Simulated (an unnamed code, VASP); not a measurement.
**ZnS: VASP beside the unnamed code**

Aim: how closely do two programs agree when they are given the same cell, functional and k mesh? The cell is generated by rule, not measured, and may not be a known phase. The structure shown is the end of the unnamed-code relaxation below.

Calculated with the unnamed code; plane waves, with VASP 6.6.1 beside it; PBE.

The structure was built from a prototype and need not be the compound's stable phase.

### Step 1. Starting point

It takes space group I-4m2 (No. 119, tetragonal). The conventional cell has a = 4.002 Å, b = 4.002 Å, c = 5.186 Å, α = 90.00°, β = 90.00°, γ = 90.00°. Zn has 4 S at 2.38 Å nearest. S has 4 Zn at 2.38 Å nearest. Farther neighbours and most contacts between anions are not listed.

### Step 2. The unnamed code: relaxation, PBE

The unnamed code runs on its default PAW (the set named soft_2) files.

This run makes the geometry at which the two programs are then compared.

input.yaml reads:

```yaml
crystal:
  lattice:
    - [4.002, 0.0, 0.0]
    - [0.0, 4.002, 0.0]
    - [0.0, 0.0, 5.3032221264]
  atoms:
    - { symbol: Zn, position: [0.0, 0.0, 0.0] }
    - { symbol: S, position: [0.5, 0.0, 0.25] }
    - { symbol: Zn, position: [0.5, 0.5, 0.5] }
    - { symbol: S, position: [0.0, 0.5, 0.75] }
kpoints:
  mp_grid: { grid: [6, 6, 4] }
scf:
  occupations: { method: fixed }
  max_iter: 120
hamiltonian:
  xc: pbe
output: {}
relax:
  f_tol: 0.01
  max_steps: 40
  cell: { fix: [a, b, angles] }
```

Run with:

```sh
dft run input.yaml --threads 4 --pin off --max-ram 10240MiB --backend cpu --events-out ev --progress --plain --runs-dir out
```

Numbers of over 12 decimals in the logs are rounded to 6 here.

The log of the run:

```text
Engine: dft, aarch64-unknown-linux-gnu
Pseudopotentials: kind: paw
Pseudopotential: Zn, paw, valence charge 12, recommended cutoff 420 eV (normal), Zn.paw
Pseudopotential: S, paw, valence charge 6, recommended cutoff 420 eV (normal), S.paw
Functional definition: PBE
  parameter kappa = 0.804
  parameter beta = 0.066725
  exchange = pbe_x(kappa = kappa, mu = beta*pi^2/3)
  correlation = pbe_c(beta = beta)
Crystal: 4 atoms, lattice volume = 84.936 Å³
Basis set: ecut = 420 eV, 1625 PW (Γ), exchange–correlation on 54×54×72 points (8 copies of the dense FFT grid, shifted against one another)
Bands: 22, of which v1, the nominal top of the filled ones, is band 18 counted from 1 (17 counted from 0)
Symmetry: 16 space group operations
Space group: I-4m2 (ITA 119), of the structure as read, at distance tolerance 4.4e-5 Å
k-points: 30 of 144 (time reversal used)
Non-local potential: Zn, projectors of the file, l = 0: 2, l = 1: 2, l = 2: 3, l = 3: 1
Non-local potential: S, projectors of the file, l = 0: 2, l = 1: 2, l = 2: 2
PAW form: soft (Blöchl's): semilocal exchange-correlation on the pseudo side does not see the compensation charge
PAW one-centre angular grid: Zn, 590 points (default); XC on 64 Gauss nodes
PAW one-centre angular grid: S, 110 points (default); XC on 64 Gauss nodes
Initial density: superposition of atomic densities (neutral atoms: chi_scale 0, normalization atom), corrected by the library's trained network
Initial wavefunctions: pseudopotential atomic-orbital guess
Functional: x = pbe(κ = 0.804, μ = 0.219515), c = pbe(β = 0.066725)
SCF iter   1: F=—  HF=-8445.392241 eV  |F-HF|=—  |Δ(HF+E_count)|=         —  Δρ=5.96e-4  dr2=4.53e-4  ethr=1.77e-3  ⟨swp⟩=5.0  Hψ=2708  notcnv=0  defer=50
preconditioner: auto → Resta (q_TF=auto, 2.365 Å⁻¹)  ε∞=6.5  [insulator: Δε(μ)=1.649 eV  Ē_g=10.287 eV  n_scr=18 (ndim 8)  ℏωp=24.2 eV  f_vac=0.041  ε∞_Penn≈6.5]
SCF iter   2: F=—  HF=-8445.392826 eV  |F-HF|=—  |Δ(HF+E_count)|=   5.85e-4  Δρ=4.38e-4  dr2=1.71e-4  ethr=1.26e-6  ⟨swp⟩=2.9  Hψ=1700  notcnv=0  defer=60
SCF iter   3: F=—  HF=-8445.392891 eV  |F-HF|=—  |Δ(HF+E_count)|=   6.53e-5  Δρ=2.79e-4  dr2=3.59e-5  ethr=4.75e-7  ⟨swp⟩=2.0  Hψ=1209  notcnv=0  defer=60
SCF iter   4: F=—  HF=-8445.392946 eV  |F-HF|=—  |Δ(HF+E_count)|=   5.46e-5  Δρ=8.36e-5  dr2=5.36e-6  ethr=9.98e-8  ⟨swp⟩=2.0  Hψ=1140  notcnv=0  defer=2
SCF iter   5: F=—  HF=-8445.392947 eV  |F-HF|=—  |Δ(HF+E_count)|=   1.35e-6  Δρ=3.37e-5  dr2=1.34e-6  ethr=1.49e-8  ⟨swp⟩=2.0  Hψ=862  notcnv=0  defer=2
SCF iter   6: F=—  HF=-8445.392950 eV  |F-HF|=—  |Δ(HF+E_count)|=   2.28e-6  Δρ=1.21e-5  dr2=1.56e-7  ethr=3.72e-9  ⟨swp⟩=2.0  Hψ=1172  notcnv=0  defer=13
SCF iter   7: F=-8445.392950 eV  HF=-8445.392950 eV  |F-HF|=3.19e-9  |Δ(HF+E_count)|=   2.97e-7  Δρ=3.94e-6  dr2=1.01e-8  ethr=2.78e-10  ⟨swp⟩=4.0  Hψ=2400  notcnv=0
SCF 1 converged in 7 iterations: F = -8445.392950 eV  dr2 = 1.01e-8
  greatest PAW one-centre occupation: 0.984 electrons in one spin orbital (limit 2), on the Zn atom at site 2 (counted from 0), in its partial waves of l = 2
relax step   1: F+E_penalty+E_count = -8445.39294983 eV  Δ(F+E_penalty+E_count) = +0.000e0 eV  max|allowed force component| = 1.726e-16 eV/Å  Δτ_max = 0.0000 Å  P = -3.285 GPa  Ω = 84.936 Å³  fix = [a, b, alpha, beta, gamma]  reactions: a -4.101, b -4.101 GPa  (7 SCF iters, dr2 threshold 1.00e-7 eV, accepted)
[...]
relax step   2: F+E_penalty+E_count = -8445.40144880 eV  Δ(F+E_penalty+E_count) = -8.499e-3 eV  max|allowed force component| = 1.154e-16 eV/Å  Δτ_max = 0.0000 Å  P = -2.581 GPa  Ω = 83.821 Å³  energy of the carried Pulay correction = +3.920e-4 eV  fix = [a, b, alpha, beta, gamma]  reactions: a -3.535, b -3.535 GPa  (6 SCF iters, dr2 threshold 4.00e-7 eV, accepted)
[...]
relax step   3: F+E_penalty+E_count = -8445.40329307 eV  Δ(F+E_penalty+E_count) = -1.844e-3 eV  max|allowed force component| = 1.726e-16 eV/Å  Δτ_max = 0.0000 Å  P = -2.072 GPa  Ω = 83.057 Å³  energy of the carried Pulay correction = +6.637e-4 eV  fix = [a, b, alpha, beta, gamma]  reactions: a -3.115, b -3.115 GPa  (5 SCF iters, dr2 threshold 4.00e-7 eV, accepted)
[...]
relax step   4: F+E_penalty+E_count = -8445.40262998 eV  Δ(F+E_penalty+E_count) = +6.631e-4 eV  max|allowed force component| = 1.717e-16 eV/Å  Δτ_max = 0.0000 Å  P = -2.072 GPa  Ω = 83.057 Å³  fix = [a, b, alpha, beta, gamma]  reactions: a -3.115, b -3.115 GPa  stress off target by 1.38e-2 GPa on what of the cell is left free  SCF on the basis re-selected at this cell (its energy is not comparable with the rows above)  (7 SCF iters)
basis re-selected at this cell: Δ(F+E_penalty+E_count) = +6.631e-4 eV, ΔP = -0.001 GPa vs the last step (what re-selecting the basis moved, of the pressure what is left beyond the Pulay correction that the steps carried, after the strain that the cell walked since its last selection, with what the two solves' SCF thresholds leave and, on support functions, any second-order correction that the steps lacked; it is no m [...]
SCF converged after 7 iterations
Free energy (F): -8445.402630 eV
Harris-Foulkes:  -8445.402630 eV  (|F-HF|=3.64e-12)
Internal energy: -8445.402630 eV  (E = F + TS)
E sigma→0 (E₀):  -8445.402630 eV
Fermi energy:    5.296553 eV
--- Per-component energies (eV) ---
  E_band       = -7.053190
  E_kinetic    = 473.990528
  E_local      = -4143.815300  (includes V_loc(G=0)·N_el)
  E_nonlocal   = 1286.448306
  E_hartree    = 1730.198585
  E_xc         = -467.274527
  E_vxc        = -277.060670  (∫ρ·V_xc dr)
  E_paw        = -4858.317606  (= ΣΔE_a)
  E_vpaw       = -807.012496  (= ΣTr[D̂ρ^β])
  E_aug_tail   = -0.000725  (compensation charges beyond the density's cutoff)
  E_ewald      = -2466.631890
  E_smearing   = -0.000000  (= −TS)
  E_closure    = 0.000000  (closes the sum)
  Σ components = -8445.402630   (vs F -8445.402630, Δ=0.00e0)
--- Forces (eV/Å), atoms counted from 1 ---
  atom   1  Zn    -0.00000000    -0.00000000     0.00000000
  atom   2  S      0.00000000     0.00000000    -0.00000000
  atom   3  Zn    -0.00000000    -0.00000000     0.00000000
  atom   4  S      0.00000000     0.00000000    -0.00000000
  max |Σ_I F_I| component: 1.80e-16 eV/Å
--- Stress (GPa, compression-positive) ---
       -3.115388       0.000000       0.000000
        0.000000      -3.115388       0.000000
        0.000000       0.000000       0.013826
  P = ⅓ Tr σ = -2.0723 GPa (-20.723 kbar)
--- Relaxed structure (3 steps of the walk, 3 accepted, 1 SCFs on fresh bases) ---
  F+E_penalty+E_count = -8445.40262998 eV   max|allowed force component| = 1.717e-16 eV/Å   (the final SCF, on the basis selected at the relaxed cell)
  cell:  # Å, volume = 83.0567 Å³
    - [4.002, 0, 0]
    - [0, 4.002, 0]
    - [0, 0, 5.185859]
  atoms:
    - { symbol: Zn, position: [0, 0, 0] }
    - { symbol: S, position: [0.5, 0, 0.25] }
    - { symbol: Zn, position: [0.5, 0.5, 0.5] }
    - { symbol: S, position: [0, 0.5, 0.75] }
```

Wall time 5.7 s (4 threads of Arm Neoverse V1, shared host); peak memory 0.35 GiB.

In the SCF lines HF is the Harris–Foulkes energy and dr2 the Hartree energy of the density residual, in eV; the loop may stop once dr2 is under the threshold and the program's other checks hold. Hψ counts applications of the Hamiltonian.

### Step 3. VASP: single point, PBE

The same cell, functional and mesh now go to VASP, with its own data sets.

Lines of VASP's logs that name or quote its potential files are left out.

INCAR reads:

```
SYSTEM = ZnS
PREC = Accurate
ENCUT = 500
EDIFF = 1E-06
NELM = 120
ISMEAR = 0
SIGMA = 0.01
LREAL = .FALSE.
ALGO = Normal
GGA = PE
NBANDS = 24
LORBIT = 11
LWAVE = .FALSE.
LCHARG = .FALSE.
ISIF = 2
LASPH = .TRUE.
GGA_COMPAT = .FALSE.
EFERMI = MIDGAP
```

POSCAR reads:

```
ZnS
1.0
    4.0020000000      0.0000000000      0.0000000000
    0.0000000000      4.0020000000      0.0000000000
    0.0000000000      0.0000000000      5.1858588981
Zn S
2 2
Direct
    0.0000000000      0.0000000000      0.0000000000
    0.5000000000      0.5000000000      0.5000000000
    0.5000000000      0.0000000000      0.2500000000
    0.0000000000      0.5000000000      0.7500000000
```

KPOINTS reads:

```
Automatic mesh
0
Gamma
6 6 4
0 0 0
```

PAW data sets: Zn and S (PBE family, release 64).

Run with:

```sh
mpirun -np 1 vasp_std
```

The log of the run:

```text
[banner, memory and clock lines left out]
running    1 mpi-ranks, on    1 nodes
 distrk:  each k-point on    1 cores,    1 groups
 distr:  one band on    1 cores,    1 groups

 POSCAR found type information on POSCAR ZnS
 POSCAR found :  2 types and       4 ions
 LDA part: xc-table for (Slater+PW92), standard interpolation
 POSCAR, INCAR and KPOINTS ok, starting setup
 FFT: planning ... GRIDC
 FFT: planning ... GRID_SOFT
 FFT: planning ... GRID
 WAVECAR not read
 entering main loop
       N       E                     dE             d eps       ncg     rms          rms(c)
DAV:   1     0.225607535900E+03    0.22561E+03   -0.17191E+04  1440   0.172E+03
DAV:   2     0.541671710252E+01   -0.22019E+03   -0.21274E+03  1576   0.345E+02
DAV:   3    -0.141187366795E+02   -0.19535E+02   -0.19432E+02  1800   0.104E+02
DAV:   4    -0.145013071012E+02   -0.38257E+00   -0.38238E+00  1728   0.154E+01
DAV:   5    -0.145085182460E+02   -0.72111E-02   -0.72108E-02  1824   0.198E+00    0.885E+00
DAV:   6    -0.136405408277E+02    0.86798E+00   -0.18977E+00  2248   0.386E+01    0.692E+00
DAV:   7    -0.136470800339E+02   -0.65392E-02   -0.13267E+00  1632   0.666E+00    0.339E+00
DAV:   8    -0.136408421696E+02    0.62379E-02   -0.60149E-02  1920   0.312E+00    0.102E+00
DAV:   9    -0.136411730479E+02   -0.33088E-03   -0.10283E-02  1944   0.191E+00    0.222E-01
DAV:  10    -0.136413802782E+02   -0.20723E-03   -0.12512E-03  1720   0.358E-01    0.101E-01
DAV:  11    -0.136415988316E+02   -0.21855E-03   -0.39522E-04  1552   0.121E-01    0.892E-02
DAV:  12    -0.136415950534E+02    0.37781E-05   -0.11220E-05  1928   0.466E-02    0.728E-03
DAV:  13    -0.136415971646E+02   -0.21112E-05   -0.42533E-06  1472   0.213E-02    0.433E-03
DAV:  14    -0.136415971727E+02   -0.80613E-08   -0.33231E-07  1056   0.648E-03
   1 F= -.13641597E+02 E0= -.13641597E+02  d E =0.000000E+00
```

OUTCAR, selected parts (step 3):

```text
ion  position               nearest neighbor table
   1  0.000  0.000  0.000-   3 2.38   4 2.38   4 2.38   3 2.38
   2  0.500  0.500  0.500-   3 2.38   4 2.38   3 2.38   4 2.38
   3  0.500  0.000  0.250-   1 2.38   2 2.38   2 2.38   1 2.38
   4  0.000  0.500  0.750-   1 2.38   2 2.38   1 2.38   2 2.38

  LATTYP: Found a simple tetragonal cell.
 ALAT       =     4.0020000000
 C/A-ratio  =     1.2958168161

 Subroutine GETGRP returns: Found  8 space group operations
 (whereof  8 operations were pure point group operations)

The static configuration has the point symmetry D_2d.

 Found     30 irreducible k-points:

   k-points           NKPTS =     30   k-points in BZ     NKDIM =     30   number of bands    NBANDS=     24

   dimension x,y,z NGX =    30 NGY =   30 NGZ =   40
   dimension x,y,z NGXF=    60 NGYF=   60 NGZF=   80

   ENCUT  =  500.0 eV  36.75 Ry    6.06 a.u.   7.30  7.30  9.46*2*pi/ulx,y,z

   NELECT =      36.0000    total number of electrons

 k-points in reciprocal lattice and weights: Automatic mesh
   0.00000000  0.00000000  0.00000000       0.007
   0.16666667  0.00000000  0.00000000       0.028
   0.33333333  0.00000000  0.00000000       0.028
   0.50000000  0.00000000  0.00000000       0.014
   0.16666667  0.16666667  0.00000000       0.028
   0.33333333  0.16666667  0.00000000       0.056
   0.50000000  0.16666667  0.00000000       0.028
   0.33333333  0.33333333  0.00000000       0.028
   0.50000000  0.33333333  0.00000000       0.028
[...]
0.50000000  0.33333333  0.50000000       0.028
   0.50000000  0.50000000  0.50000000       0.007

 average (electrostatic) potential at core
       1 -36.6141       2 -36.6141       3 -88.9207       4 -88.9207

 E-fermi :   2.6520

 k-point     1 :       0.0000    0.0000    0.0000
  band No.  band energies     occupation
    ...
     14      -0.6643      2.00000
     15      -0.6643      2.00000
     16       1.5523      2.00000
     17       1.5523      2.00000
     18       1.7990      2.00000
     19       3.5051      0.00000
     20       4.9357      0.00000
     21       5.1613      0.00000
     22       8.1119      0.00000
     23       8.1228      0.00000
    ...

 k-point     2 :       0.1667    0.0000    0.0000
  band No.  band energies     occupation
    ...
     14      -1.0317      2.00000
     15      -0.4859      2.00000
     16       0.4697      2.00000
     17       1.4364      2.00000
     18       1.4489      2.00000
     19       4.4806      0.00000
     20       5.2111      0.00000
     21       6.1253      0.00000
     22       7.9343      0.00000
     23       8.2925      0.00000
    ...

 k-point     3 :       0.3333    0.0000    0.0000
  band No.  band energies     occupation
    ...
     14      -1.0762      2.00000
     15      -0.9825      2.00000
     16      -0.0164      2.00000
     17       0.5393      2.00000
     18       1.1194      2.00000
     19       5.6186      0.00000
     20       5.6851      0.00000
     21       7.8503      0.00000
     22       8.0564      0.00000
     23       8.7421      0.00000
    ...

  Total       -1.5470005     -1.5470005      0.0666153      0.0000000      0.0000000     -0.0000000
  in kB      -29.8418786    -29.8418786      1.2850189      0.0000000      0.0000000     -0.0000000
  external PRESSURE =     -19.4662461 kB  Pullay stress =       0.0000000 kB

  energy-cutoff  :      500.00
  volume of cell :       83.06
      direct lattice vectors                 reciprocal lattice vectors
     4.002000000  0.000000000  0.000000000     0.249875062  0.000000000  0.000000000
     0.000000000  4.002000000  0.000000000     0.000000000  0.249875062  0.000000000
     0.000000000  0.000000000  5.185858898     0.000000000  0.000000000  0.192832088

 POSITION                                       TOTAL-FORCE (eV/Angst)
 -----------------------------------------------------------------------------------
      0.00000      0.00000      0.00000        -0.000000     -0.000000     -0.000000
      2.00100      2.00100      2.59293         0.000000     -0.000000      0.000000
      2.00100      0.00000      1.29646         0.000000      0.000000     -0.000000
      0.00000      2.00100      3.88939         0.000000      0.000000      0.000000
 -----------------------------------------------------------------------------------
    total drift:                                0.000000      0.000000     -0.000000

  FREE ENERGIE OF THE ION-ELECTRON SYSTEM (eV)
  ---------------------------------------------------
  free  energy   TOTEN  =       -13.6415971727 eV

  energy  without entropy=      -13.6415971727  energy(sigma->0) =      -13.64159717

 total charge
# of ion       s       p       d       tot
------------------------------------------
    1        0.505   0.430   9.795  10.729
    2        0.505   0.430   9.795  10.729
    3        1.317   2.410   0.000   3.728
    4        1.317   2.410   0.000   3.728
--------------------------------------------------
tot          3.645   5.680  19.589  28.914

[... 3 further parts left out ...]
```

The run ends at a pressure of -1.95 GPa.

### Step 4. Comparison

Known differences besides the potentials themselves: fixed occupations in the unnamed code, narrow Gaussian smearing in VASP; the cutoff is 420 eV in the unnamed code and 500 eV in VASP; the unnamed code's pressure holds a Pulay correction, VASP's none. Total energies have different zeros and are not compared.

The two programs side by side:

```
              quantity  unnamed  VASP  difference
        pressure (GPa)   -2.07  -1.95       -0.13
gap on the k mesh (eV)   1.702  1.706      -0.004
```

A gap on the mesh is an upper bound, since the band edges may lie between its points.

### Step 5. Outcome

```
difference in gap on the k mesh (single point, PBE) : -0.0040 eV
```

What this shows: The difference in gap on the k mesh is -0.0040 eV (single point, PBE), within the 0.08 eV picked in this series as the mark of a large difference. How closely two codes agree says nothing of how well the functional describes the real material.

[Lines on the potential files, build, host, timing and source positions are cut from VASP's logs without a mark.]

[Logs are printed without paths, hosts, clocks, repeated set-up lines and the standing remarks that a program may print on its own settings, such as how far it seeks lower states.]

[Hosts, paths, dates, database ids (printed as entryN), source tags and the programs' standing remarks are cut or masked in the printed files.]

[VASP runs that did not converge can be left out without a line of their own.]
